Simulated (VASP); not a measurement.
# ZrAs (P6mm) in VASP: further runs, part 2 of 2

VASP 6.6.1. The steps go on from the part before.

### 3 Single point, PBE

Input file INCAR:

```
SYSTEM = ZrAs
PREC = Accurate
ENCUT = 520
EDIFF = 1E-7
ISMEAR = 0
SIGMA = 0.1
LREAL = .False.
LASPH = .True.
NELM = 100
ALGO = Normal
ISIF = 2
LWAVE = .False.
LCHARG = .True.
GGA = PE
LELF = .True.
LVHAR = .True.
NBANDS = 16
```

Input file KPOINTS:

```
regular mesh
0
Gamma
  6 6 4
  0 0 0
```

Input file POSCAR:

```
ZrAs
1.0
    2.9485508000      0.0000000000      0.0000000000
   -1.4742754000      2.5535199000      0.0000000000
    0.0000000000      0.0000000000      5.8100822700
Zr As
1 1
Direct
    0.0000000000      0.0000000000      0.3886288900
    0.0000000000      0.0000000000      0.9860846100
```

Potentials or basis: VASP PAW PBE potentials, release 64 (Zr_sv, As).

On the command line:

```
$ cat potpaw_PBE.64/Zr_sv/POTCAR potpaw_PBE.64/As/POTCAR > POTCAR
$ mpirun -np 1 vasp_std > vasp.out
```

OUTCAR:

```text
SYSTEM = ZrAs
   PREC = Accurate
   ENCUT = 520
   EDIFF = 1E-7
   ISMEAR = 0
   LREAL = .False.
   LASPH = .True.
   NELM = 100
   ISIF = 2
   GGA = PE

 ion  position               nearest neighbor table
   1  0.000  0.000  0.389-   2 2.34
   2  0.000  0.000  0.986-   1 2.34

  LATTYP: Found a hexagonal cell.
 ALAT       =     2.9485508000
 C/A-ratio  =     1.9704874239

  Lattice vectors:

 A1 = (   2.9485508000,   0.0000000000,   0.0000000000)
 A2 = (  -1.4742754000,   2.5535199000,   0.0000000000)
 A3 = (   0.0000000000,   0.0000000000,   5.8100822700)

Analysis of symmetry for initial positions (statically):
=====================================================================
 Subroutine PRICEL returns:
 Original cell was already a primitive cell.

 Routine SETGRP: Setting up the symmetry group for a
 hexagonal supercell.

 Subroutine GETGRP returns: Found 12 space group operations
 (whereof 12 operations were pure point group operations)
 out of a pool of 24 trial point group operations.

The static configuration has the point symmetry C_6v.

Analysis of symmetry for dynamics (positions and initial velocities):
=====================================================================
 Subroutine PRICEL returns:
 Original cell was already a primitive cell.

 Routine SETGRP: Setting up the symmetry group for a
 hexagonal supercell.

 Subroutine GETGRP returns: Found 12 space group operations
 (whereof 12 operations were pure point group operations)
 out of a pool of 24 trial point group operations.

The dynamic configuration has the point symmetry C_6v.

 Subroutine INISYM returns: Found 12 space group operations
 (whereof 12 operations are pure point group operations),
 and found     1 'primitive' translations

----------------------------------------------------------------------------------------

                                     Primitive cell

  volume of cell :      43.7452

  direct lattice vectors                    reciprocal lattice vectors
     2.948550800  0.000000000  0.000000000     0.339149660  0.195808147  0.000000000
    -1.474275400  2.553519900  0.000000000     0.000000000  0.391616294  0.000000000
     0.000000000  0.000000000  5.810082270     0.000000000  0.000000000  0.172114602

  length of vectors
     2.948550800  2.948550802  5.810082270     0.391616294  0.391616294  0.172114602

  position of ions in fractional coordinates (direct lattice)
     0.000000000  0.000000000  0.388628890
     0.000000000  0.000000000  0.986084610

  ion indices of the primitive-cell ions
   primitive index   ion index
                 1           1
                 2           2

----------------------------------------------------------------------------------------

 KPOINTS: regular mesh

Automatic generation of k-mesh.
 Grid dimensions read from file:
 generate k-points for:    6    6    4

 Generating k-lattice:

  Cartesian coordinates                     Fractional coordinates (reciprocal lattice)
     0.056524943  0.032634691  0.000000000     0.166666667  0.000000000  0.000000000
     0.000000000  0.065269382  0.000000000     0.000000000  0.166666667  0.000000000
     0.000000000  0.000000000  0.043028651     0.000000000  0.000000000  0.250000000

  Length of vectors
     0.065269382  0.065269382  0.043028651

  Shift w.r.t. Gamma in fractional coordinates (k-lattice)
     0.000000000  0.000000000  0.000000000

 Subroutine IBZKPT returns following result:
 ===========================================

 Found     21 irreducible k-points:

 Following reciprocal coordinates:
            Coordinates               Weight
  0.000000  0.000000  0.000000      1.000000
  0.166667  0.000000  0.000000      6.000000
  0.333333  0.000000  0.000000      6.000000
  0.500000 -0.000000  0.000000      3.000000
  0.166667  0.166667  0.000000      6.000000
  0.333333  0.166667  0.000000     12.000000
[... 13 lines left out ...]
  0.333333  0.166667  0.500000     12.000000
  0.333333  0.333333  0.500000      2.000000
   k-points           NKPTS =     21   k-points in BZ     NKDIM =     21   number of bands    NBANDS=     16
   number of dos      NEDOS =    301   number of ions     NIONS =      2
   total plane-waves  NPLWV =  27648
   dimension x,y,z NGX =    24 NGY =   24 NGZ =   48
   dimension x,y,z NGXF=    48 NGYF=   48 NGZF=   96
   ions per type =               1   1
   NGX,Y,Z   is equivalent  to a cutoff of  13.53, 13.53, 13.73 a.u.
   NGXF,Y,Z  is equivalent  to a cutoff of  27.06, 27.06, 27.47 a.u.
 SYSTEM =  ZrAs
   PREC   = accura    normal or accurate (medium, high low for compatibility)
   ISTART =      0    job   : 0-new  1-cont  2-samecut
   ICHARG =      2    charge: 1-file 2-atom 10-const
   ISPIN  =      1    spin polarized calculation?
   LNONCOLLINEAR =      F non collinear calculations
   LSORBIT =      F    spin-orbit coupling
   LASPH  =      T    aspherical Exc in radial PAW
   ENCUT  =  520.0 eV  38.22 Ry    6.18 a.u.   5.48  5.48 10.80*2*pi/ulx,y,z
   NELM   =    100;   NELMIN=  2; NELMDL= -5     # of ELM steps
   EDIFF  = 0.1E-06   stopping-criterion for ELM
   LREAL  =      F    real-space projection
   EDIFFG = 0.1E-05   stopping-criterion for IOM
   NSW    =      0    number of steps for IOM
   IBRION =     -1    ionic relax: 0-MD 1-quasi-New 2-CG
   NFREE  =      0    steps in history (QN), initial steepest desc. (CG)
   ISIF   =      2    stress and relaxation
   ISYM   =      2    0-nonsym 1-usesym 2-fastsym
   POTIM  = 0.5000    time-step for ionic-motion
   TEBEG  =    0.0;   TEEND  =   0.0 temperature during run
   PSTRESS=    0.0 pullay stress
   NELECT =      17.0000    total number of electrons
   NUPDOWN=      -1.0000    fix difference up-down
   EMIN   =  10.00;   EMAX   =-10.00  energy-range for DOS
   EFERMI =   0.00;   METHOD = LEGACY
   ISMEAR =     0;   SIGMA  =   0.10  broadening in eV -4-tet -1-fermi 0-gaus
   EFERMI_NEDOS =   21; number of points for ismear=-14 and -15
   IALGO  =     38    algorithm
   IMIX   =      4    mixing-type and parameters
     AMIX     =   0.40;   BMIX     =  1.00
     AMIX_MAG =   1.60;   BMIX_MAG =  1.00
  volume/ion in A,a.u.               =      21.87       147.60
  Fermi-wavevector in a.u.,A,eV,Ry     =   1.194669  2.257598 19.418712  1.427235
  Thomas-Fermi vector in A             =   2.330654
   LORBIT       =      0    0 simple, 1 ext, 2 COOP (PROOUT), +10 PAW based schemes
   GGA     = PE    functional components
   LHFCALC =     F    Hartree Fock is set to
   AEXX    =    0.0000 exact exchange contribution
   IVDW    =     0    specifies the selected vdW correction
   LEPSILON=     F    determine dielectric tensor
   LRPA    =     F    only Hartree local field effects (RPA)
 non-spin polarized calculation
 Gauss-broadening in eV      SIGMA  =   0.10
  energy-cutoff  :      520.00
  volume of cell :       43.75
 maximum number of plane-waves:      1216
 NGX is ok and might be reduce to    24
   NGX = 11   NGY = 11   NGZ = 21

 number of electron      17.0000000 magnetization

 Free energy of the ion-electron system (eV)
  ---------------------------------------------------
  ext. energy  EPLUGINS =         0.00000000
  ---------------------------------------------------
  free energy    TOTEN  =       -11.62686166 eV

  energy without entropy =      -11.61265267  energy(sigma->0) =      -11.61975717

 E-fermi :   7.2233     XC(G=0): -10.5468

 val. band max:        7.2022003546   @ k =   0.5000  -0.0000   0.5000
 cond. band min:       7.2639924259   @ k =   0.3333   0.3333   0.0000
 fundamental gap:      0.0617920713
 Fermi energy:         7.2232583800

 k-point     1 :       0.0000    0.0000    0.0000
  band No.  band energies     occupation
      1     -41.3626      2.00000
      2     -19.6926      2.00000
      3     -18.5974      2.00000
      4     -18.5974      2.00000
      5      -5.9769      2.00000
      6       3.3634      2.00000
[... 8 lines left out ...]
     15      16.2160      0.00000
     16      19.0193      0.00000
[... 362 lines left out ...]
 k-point    21 :       0.3333    0.3333    0.5000
  band No.  band energies     occupation
      1     -41.0839      2.00000
      2     -19.6769      2.00000
      3     -19.6769      2.00000
      4     -19.3879      2.00000
      5      -1.3755      2.00000
      6       3.2341      2.00000
[... 8 lines left out ...]
     15      14.1032      0.00000
     16      17.2159      0.00000

------------------------ aborting loop because EDIFF is reached ----------------------------------------

  FORCE on cell =-STRESS in cart. coord.  units (eV):
  Direction    XX          YY          ZZ          XY          YZ          ZX
  --------------------------------------------------------------------------------------
  -------------------------------------------------------------------------------------
  Total        2.9304279      2.9304279      6.7267124      0.0000000      0.0000000      0.0000000
  in kB      107.3276162    107.3276164    246.3674342      0.0000000      0.0000000      0.0000000
  external PRESSURE =     153.6742223 kB  Pullay stress =       0.0000000 kB

 VOLUME and BASIS-vectors are now :
 -----------------------------------------------------------------------------
  energy-cutoff  :      520.00
  volume of cell :       43.75
      direct lattice vectors                 reciprocal lattice vectors
     2.948550800  0.000000000  0.000000000     0.339149660  0.195808147  0.000000000
    -1.474275400  2.553519900  0.000000000     0.000000000  0.391616294  0.000000000
     0.000000000  0.000000000  5.810082270     0.000000000  0.000000000  0.172114602

 POSITION                                       TOTAL-FORCE (eV/Angst)
 -----------------------------------------------------------------------------------
      0.00000      0.00000      2.25797         0.000000     -0.000000      4.614637
      0.00000      0.00000      5.72923        -0.000000      0.000000     -4.614637
 -----------------------------------------------------------------------------------
    total drift:                                0.000000      0.000000     -0.000133

  FREE ENERGIE OF THE ION-ELECTRON SYSTEM (eV)
  ---------------------------------------------------
  free  energy   TOTEN  =       -11.6268616610 eV

  energy  without entropy=      -11.6126526749  energy(sigma->0) =      -11.61975717
```

Run time: 9.1 s. Hardware: 1 thread of AMD EPYC 9R45 (Zen 5), shared host; peak memory 0.14 GiB.

What came out:

- Free energy: -11.6269 eV
- Pressure: 15.4 GPa
- Largest force: 4.615 eV/Å
- Band gap on the k mesh: zero (an odd number of electrons rules out a gap without spin polarisation)

Forces in eV/Å, atoms in the order of the input:
```
Zr   0.000  0.000  4.615
As   0.000  0.000 -4.615
```

Caveat: the k points lie up to 0.41 Å⁻¹ apart, too coarse for converged energies and pressures of a metal; an odd number of electrons without spin polarisation forces a metal; a magnetic or distorted state may lie lower.

The gap in the log of VASP goes by the Fermi energy; the results here count the filled bands.